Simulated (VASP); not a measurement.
These are PBE GGA, VASP's PBE PAW potentials (set 64) (plane waves; VASP) values and carry that method's errors.

The input files of a VASP run:

**POSCAR**
```
Cu16S
5.1357210
  1.0000000920   0.0000000000   0.0000000000
  0.4999999481   0.8660254795   0.0000000000
  0.0000000000   0.0000000000   3.9669874886
Cu S
16 1
Cart
  1.4993440867   0.8656467646   1.3742441914
  1.0006559475   0.8656467646   1.3742441914
  1.2500000660   0.4337701695   1.3742441914
  0.7500000200   0.4330127397   1.3763448156
  0.2500005067   0.1443378686   1.7796992920
  0.7500005528   0.1430972682   1.7773465090
  0.4989260892   0.5779709085   1.7773465090
  1.0010749181   0.5779709085   1.7773465090
  1.0001016363   0.2886159370   2.1809724066
  0.4998974364   0.2886159370   2.1809724066
  1.2499995333   0.7216876109   2.1908327333
  0.7499994873   0.7218054792   2.1809724066
  1.4931334330   0.8620610418   2.5935524841
  1.0068666019   0.8620610418   2.5935524841
  1.2500000650   0.4409416150   2.5935524841
  0.7500000200   0.4330127397   2.5789770092
  0.2500005067   0.1443378686   2.9060990803
```

**KPOINTS**
```
Automatic mesh
0
Gamma
6 6 1
0 0 0
```

**INCAR**
```
! general
SYSTEM  = Cu16S
PREC    = Normal
ENCUT   = 400   ! plane-wave cut-off (eV)
LREAL   = .False.   ! projection in real space or not
LASPH   = .True.   ! aspherical one-centre terms

! electronic loop
EDIFF   = 1E-6   ! SCF stop (eV)
NELM    = 100   ! most electronic steps
NELMIN  = 4
ALGO    = Normal   ! blocked Davidson
LMAXMIX = 4

! smearing
ISMEAR  = 1
SIGMA   = 0.1

! functional
GGA     = PE   ! PBE

! output
LWAVE   = .False.
LCHARG  = .False.
LORBIT  = 11   ! lm-projected
LVHAR   = .True.

! other
LDIPOL  = .True.
IDIPOL  = 3
DIPOL   = 0.5 0.5 0.5
```

POTCAR, in this order: Cu S (PBE.64 set). Program: vasp_std. Read from the step before: WAVECAR.

The run wrote:

OSZICAR:
```
       N       E                     dE             d eps       ncg     rms          rms(c)
DAV:   1    -0.613892012468E+02   -0.61389E+02   -0.13666E-02  2466   0.210E+00    0.181E-01
DAV:   2    -0.614292513000E+02   -0.40050E-01   -0.41483E-01  1924   0.122E+01    0.100E+00
DAV:   3    -0.613871377243E+02    0.42114E-01   -0.29114E-01  1876   0.102E+01    0.381E-02
DAV:   4    -0.613872259539E+02   -0.88230E-04   -0.59622E-04  1916   0.482E-01    0.179E-02
DAV:   5    -0.613872482223E+02   -0.22268E-04   -0.22309E-04  1700   0.184E-01    0.808E-03
DAV:   6    -0.613872517248E+02   -0.35025E-05   -0.39707E-05  1708   0.756E-02    0.334E-03
DAV:   7    -0.613872518381E+02   -0.11325E-06   -0.32182E-06  1308   0.275E-02
   1 F= -.61387252E+02 E0= -.61385870E+02  d E =-.414559E-02
```

File OUTCAR:
```
------------------------ aborting loop because EDIFF is reached ----------------------------------------
  FORCE on cell =-STRESS in cart. coord.  units (eV):
  Direction    XX          YY          ZZ          XY          YZ          ZX
  --------------------------------------------------------------------------------------
  Total       -1.7031952     -1.7031952     -1.0530937      0.0000002     -0.0000000      0.0000000
  in kB       -5.8638006     -5.8638006     -3.6256158      0.0000007     -0.0000000      0.0000000
  external PRESSURE =      -5.1177390 kB  Pullay stress =       0.0000000 kB
  volume of cell :      465.37
      direct lattice vectors                 reciprocal lattice vectors
     5.135721472  0.000000000  0.000000000     0.194714609 -0.112418511  0.000000000
     2.567860233  4.447665241  0.000000000     0.000000000  0.224837065  0.000000000
     0.000000000  0.000000000 20.373340952     0.000000000  0.000000000  0.049083751
 POSITION                                       TOTAL-FORCE (eV/Angst)
 -----------------------------------------------------------------------------------
      7.70021      4.44572      7.05773        -0.010967     -0.006332     -0.020506
      5.13909      4.44572      7.05773         0.010967     -0.006332     -0.020506
      6.41965      2.22772      7.05773        -0.000000      0.012664     -0.020506
      3.85179      2.22383      7.06852        -0.000000     -0.000000     -0.013998
      1.28393      0.74128      9.14004        -0.000000     -0.000000     -0.012143
      3.85179      0.73491      9.12796         0.000000     -0.006786      0.029001
      2.56235      2.96830      9.12796        -0.005877      0.003393      0.029001
      5.14124      2.96830      9.12796         0.005877      0.003393      0.029001
      5.13624      1.48225     11.20087         0.003575     -0.002064      0.000275
      2.56733      1.48225     11.20087        -0.003575     -0.002064      0.000275
      6.41965      3.70639     11.25151        -0.000000     -0.000000      0.002391
      3.85179      3.70699     11.20087        -0.000000      0.004128      0.000275
      7.66832      4.42730     13.31976         0.002360      0.001363      0.011015
      5.17099      4.42730     13.31976        -0.002360      0.001363      0.011015
      6.41965      2.26455     13.31976         0.000000     -0.002726      0.011015
      3.85179      2.22383     13.24491        -0.000000     -0.000000     -0.020343
      1.28393      0.74128     14.92491        -0.000000     -0.000000     -0.015260
 -----------------------------------------------------------------------------------
    total drift:                                0.005022      0.002901      0.027039
  FREE ENERGIE OF THE ION-ELECTRON SYSTEM (eV)
  ---------------------------------------------------
  free  energy   TOTEN  =       -61.3872518381 eV

  energy  without entropy=      -61.3831062462  energy(sigma->0) =      -61.38586997

 total charge

# of ion       s       p       d       tot
------------------------------------------
    1        0.451   0.287   9.186   9.924
    2        0.451   0.287   9.186   9.924
    3        0.451   0.287   9.186   9.924
    4        0.446   0.292   9.182   9.920
    5        0.435   0.385   9.167   9.988
    6        0.445   0.368   9.183   9.996
    7        0.445   0.368   9.183   9.996
    8        0.445   0.368   9.183   9.996
    9        0.447   0.370   9.179   9.996
   10        0.447   0.370   9.179   9.996
   11        0.442   0.400   9.148   9.990
   12        0.447   0.370   9.179   9.996
   13        0.451   0.388   9.171  10.011
   14        0.451   0.388   9.171  10.011
   15        0.451   0.388   9.171  10.011
   16        0.417   0.276   9.228   9.921
   17        1.356   2.298   0.000   3.654
--------------------------------------------------
tot          8.475   7.893 146.884 163.252
```
(Selected blocks of OUTCAR.)

This is a static run: the ions were held fixed and the electronic loop converged. Forces of up to 0.03 eV/Å remain, so the geometry is not fully relaxed.

The cell is a thin slab with vacuum, built from Cu (fcc): (111) face, S adsorbed.
